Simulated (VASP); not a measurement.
# IrOs (Fm-3m) in VASP: single point with r2SCAN

Aim: the single point of IrOs with r2SCAN.

All numbers are computed with VASP 6.6.1; they aren't measurements. Logs are shortened: lines on timing, memory, paths and dates and some standing lists are left out, and cuts for length are marked.

## (1) The cell of the first run

Symmetry: Fm-3m, No. 225, cubic system. The conventional cell has a = 5.096 Å, b = 5.096 Å, c = 5.096 Å, α = 90.00°, β = 90.00°, γ = 90.00°. Within 3.4 Å of Os (site symmetry m-3m) lie 6 Ir at 2.55 Å. Ir (site symmetry m-3m) has 6 Os at 2.55 Å within 3.4 Å.

## (2) Single point, r2SCAN

Input file POSCAR:

```
IrOs
1.0
    0.0000000000      2.5478560679      2.5478560679
    2.5478560679      0.0000000000      2.5478560679
    2.5478560679      2.5478560679      0.0000000000
Os Ir
1 1
Direct
    0.5000000000      0.5000000000      0.5000000000
    0.0000000000      0.0000000000      0.0000000000
```

Input file INCAR.step1:

```
  PREC = Accurate
  ENCUT = 620
  ISMEAR = 0
  SIGMA = 0.1
  LREAL = F
  LASPH = T
  NELM = 120
  NBANDS = 24
  GGA = PE
  ALGO = Normal
  EDIFF = 1E-5
  LWAVE = T
  LCHARG = F
  GGA_COMPAT = F
```

Input file INCAR.step2:

```
  PREC = Accurate
  ENCUT = 620
  EDIFF = 1E-6
  ISMEAR = 0
  SIGMA = 0.1
  LREAL = F
  LASPH = T
  NELM = 120
  ALGO = Normal
  ISIF = 2
  LWAVE = F
  LCHARG = F
  METAGGA = R2SCAN
  LMIXTAU = T
  NBANDS = 24
  ISTART = 1
  GGA_COMPAT = F
```

Input file KPOINTS:

```
regular mesh
0
Gamma
  6 6 6
```

Potentials or basis: VASP PAW PBE potentials, release 64 (Os_sv_GW, Ir_sv_GW).

Started as:

```bash
> cat potpaw_PBE.64/Os_sv_GW/POTCAR potpaw_PBE.64/Ir_sv_GW/POTCAR > POTCAR
> cp INCAR.step1 INCAR
> mpirun -np 1 vasp_std > vasp.out
> cp INCAR.step2 INCAR
> mpirun -np 1 vasp_std > vasp.out
```

OUTCAR:

```text
PREC = Accurate
   ENCUT = 620
   EDIFF = 1E-6
   ISMEAR = 0
   LREAL = F
   LASPH = T
   NELM = 120
   ISIF = 2
   METAGGA = R2SCAN
   ISTART = 1

 ion  position               nearest neighbor table
   1  0.500  0.500  0.500-   2 2.55   2 2.55   2 2.55   2 2.55   2 2.55   2 2.55
   2  0.000  0.000  0.000-   1 2.55   1 2.55   1 2.55   1 2.55   1 2.55   1 2.55

  LATTYP: Found a face centered cubic cell.
 ALAT       =     5.0957121358

  Lattice vectors:

 A1 = (   0.0000000000,   2.5478560679,   2.5478560679)
 A2 = (   2.5478560679,   0.0000000000,   2.5478560679)
 A3 = (   2.5478560679,   2.5478560679,   0.0000000000)

Analysis of symmetry for initial positions (statically):
=====================================================================
 Subroutine PRICEL returns:
 Original cell was already a primitive cell.

 Routine SETGRP: Setting up the symmetry group for a
 face centered cubic supercell.

 Subroutine GETGRP returns: Found 48 space group operations
 (whereof 48 operations were pure point group operations)
 out of a pool of 48 trial point group operations.

The static configuration has the point symmetry O_h .

Analysis of symmetry for dynamics (positions and initial velocities):
=====================================================================
 Subroutine PRICEL returns:
 Original cell was already a primitive cell.

 Routine SETGRP: Setting up the symmetry group for a
 face centered cubic supercell.

 Subroutine GETGRP returns: Found 48 space group operations
 (whereof 48 operations were pure point group operations)
 out of a pool of 48 trial point group operations.

The dynamic configuration has the point symmetry O_h .

 Subroutine INISYM returns: Found 48 space group operations
 (whereof 48 operations are pure point group operations),
 and found     1 'primitive' translations

----------------------------------------------------------------------------------------

                                     Primitive cell

  volume of cell :      33.0792

  direct lattice vectors                    reciprocal lattice vectors
     0.000000000  2.547856068  2.547856068    -0.196243425  0.196243425  0.196243425
     2.547856068  0.000000000  2.547856068     0.196243425 -0.196243425  0.196243425
[... 69 lines left out ...]
   ICHARG =      0    charge: 1-file 2-atom 10-const
   ISPIN  =      1    spin polarized calculation?
   LNONCOLLINEAR =      F non collinear calculations
   LSORBIT =      F    spin-orbit coupling
   LASPH  =      T    aspherical Exc in radial PAW
   ENCUT  =  620.0 eV  45.57 Ry    6.75 a.u.   7.32  7.32  7.32*2*pi/ulx,y,z
   NELM   =    120;   NELMIN=  2; NELMDL=  0     # of ELM steps
   EDIFF  = 0.1E-05   stopping-criterion for ELM
   LREAL  =      F    real-space projection
   EDIFFG = 0.1E-04   stopping-criterion for IOM
   NSW    =      0    number of steps for IOM
   IBRION =     -1    ionic relax: 0-MD 1-quasi-New 2-CG
   NFREE  =      0    steps in history (QN), initial steepest desc. (CG)
   ISIF   =      2    stress and relaxation
   ISYM   =      2    0-nonsym 1-usesym 2-fastsym
   POTIM  = 0.5000    time-step for ionic-motion
   TEBEG  =    0.0;   TEEND  =   0.0 temperature during run
   PSTRESS=    0.0 pullay stress
   NELECT =      33.0000    total number of electrons
   NUPDOWN=      -1.0000    fix difference up-down
   EMIN   =  10.00;   EMAX   =-10.00  energy-range for DOS
   EFERMI =   0.00;   METHOD = LEGACY
   ISMEAR =     0;   SIGMA  =   0.10  broadening in eV -4-tet -1-fermi 0-gaus
   EFERMI_NEDOS =   21; number of points for ismear=-14 and -15
   IALGO  =     38    algorithm
   IMIX   =      4    mixing-type and parameters
     AMIX     =   0.40;   BMIX     =  1.00
     AMIX_MAG =   1.60;   BMIX_MAG =  1.00
  volume/ion in A,a.u.               =      16.54       111.61
  Fermi-wavevector in a.u.,A,eV,Ry     =   1.635791  3.091198 36.406653  2.675814
  Thomas-Fermi vector in A             =   2.727205
   LORBIT       =      0    0 simple, 1 ext, 2 COOP (PROOUT), +10 PAW based schemes
   METAGGA = R2SCAN    functional components
   LHFCALC =     F    Hartree Fock is set to
   AEXX    =    0.0000 exact exchange contribution
   IVDW    =     0    specifies the selected vdW correction
   LEPSILON=     F    determine dielectric tensor
   LRPA    =     F    only Hartree local field effects (RPA)
 non-spin polarized calculation
 Gauss-broadening in eV      SIGMA  =   0.10
  energy-cutoff  :      620.00
  volume of cell :       33.08
 maximum number of plane-waves:      1211
 NGX is ok and might be reduce to    30
   NGX = 15   NGY = 15   NGZ = 15

 number of electron      32.9999999 magnetization

 Free energy of the ion-electron system (eV)
  ---------------------------------------------------
  ext. energy  EPLUGINS =         0.00000000
  ---------------------------------------------------
  free energy    TOTEN  =      -104.14161788 eV

  energy without entropy =     -104.11896507  energy(sigma->0) =     -104.13029147

 E-fermi :  10.2805     XC(G=0): -14.4978

 val. band max:       10.2282692333   @ k =  -0.3333   0.3333   0.0000
 cond. band min:      10.2867069629   @ k =   0.5000   0.1667   0.0000
 fundamental gap:      0.0584377296
 Fermi energy:        10.2805068421

 k-point     1 :       0.0000    0.0000    0.0000
  band No.  band energies     occupation
      1     -84.2258      2.00000
      2     -77.9170      2.00000
      3     -40.5022      2.00000
      4     -40.5022      2.00000
      5     -40.5022      2.00000
      6     -36.6615      2.00000
[... 421 lines left out ...]
     23      25.1061      0.00000
     24      26.8345      0.00000

------------------------ aborting loop because EDIFF is reached ----------------------------------------

  FORCE on cell =-STRESS in cart. coord.  units (eV):
  Direction    XX          YY          ZZ          XY          YZ          ZX
  --------------------------------------------------------------------------------------
  -------------------------------------------------------------------------------------
  Total       -0.0540989     -0.0540989     -0.0540989     -0.0000000     -0.0000000      0.0000000
  in kB       -2.6202603     -2.6202603     -2.6202603     -0.0000000     -0.0000000      0.0000000
  external PRESSURE =      -2.6202603 kB  Pullay stress =       0.0000000 kB

 VOLUME and BASIS-vectors are now :
 -----------------------------------------------------------------------------
  energy-cutoff  :      620.00
  volume of cell :       33.08
      direct lattice vectors                 reciprocal lattice vectors
     0.000000000  2.547856068  2.547856068    -0.196243425  0.196243425  0.196243425
     2.547856068  0.000000000  2.547856068     0.196243425 -0.196243425  0.196243425
     2.547856068  2.547856068  0.000000000     0.196243425  0.196243425 -0.196243425

 POSITION                                       TOTAL-FORCE (eV/Angst)
 -----------------------------------------------------------------------------------
      2.54786      2.54786      2.54786         0.000000      0.000000      0.000000
      0.00000      0.00000      0.00000        -0.000000     -0.000000     -0.000000
 -----------------------------------------------------------------------------------
    total drift:                                0.000000      0.000000      0.000000

  FREE ENERGIE OF THE ION-ELECTRON SYSTEM (eV)
  ---------------------------------------------------
  free  energy   TOTEN  =      -104.1416178769 eV

  energy  without entropy=     -104.1189650677  energy(sigma->0) =     -104.13029147
```

OUTCAR.step1:

```text
PREC = Accurate
   ENCUT = 620
   ISMEAR = 0
   LREAL = F
   LASPH = T
[... 642 lines left out ...]
 -----------------------------------------------------------------------------------
      2.54786      2.54786      2.54786        -0.000000     -0.000000     -0.000000
      0.00000      0.00000      0.00000         0.000000      0.000000      0.000000
 -----------------------------------------------------------------------------------
    total drift:                                0.000000      0.000000      0.000000

  FREE ENERGIE OF THE ION-ELECTRON SYSTEM (eV)
  ---------------------------------------------------
  free  energy   TOTEN  =       -19.0538661246 eV

  energy  without entropy=      -19.0316781591  energy(sigma->0) =      -19.04277214
```

It took 76 s on 1 thread of AMD EPYC 7R13 (Zen 3), shared host; peak memory 0.16 GiB.

Results:

| Property | Result |
| --- | --- |
| Free energy | -104.1416 eV |
| Pressure | -0.3 GPa |
| Band gap on the k mesh | zero (an odd number of electrons rules out a gap without spin polarisation) |

Caveat: the PAW data sets were made with another functional, which shifts forces and pressure a little; spin-orbit coupling is left out, which moves the levels of the heavy elements.

The gap in the log of VASP goes by the Fermi energy; the results here count the filled bands.